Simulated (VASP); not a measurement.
Given:

```
Sn
1.0
    0.00000     3.20065     3.20065
    3.20065     0.00000     3.20065
    3.20065     3.20065     0.00000
Sn
2
Direct
  0.00000   0.00000   0.00000
  0.25000   0.25000   0.25000
```

Calculation: PBE GGA, VASP's PBE PAW potentials (set 64) (plane waves; VASP). Settings: PREC = Normal, 500 eV cut-off, 4×4×4 Γ-centred mesh, Gaussian smearing of 0.010 eV, potentials Sn_d_GW.

Problem. Give the stress tensor in GPa (positive for a compressed cell).

Solution. 
```
6.27  0.00  0.00
0.00  6.27  0.00
0.00  0.00  6.27
```
The pressure is its mean diagonal, 6.27 GPa.

The compound is Sn in the diamond structure, grey tin, stable below 13 °C. This cell is one point of a volume scan, at 0.96 of the reference volume. The k-mesh is coarse (spacing up to 0.43 per Å, 2π included), so the numbers may not be converged in it.
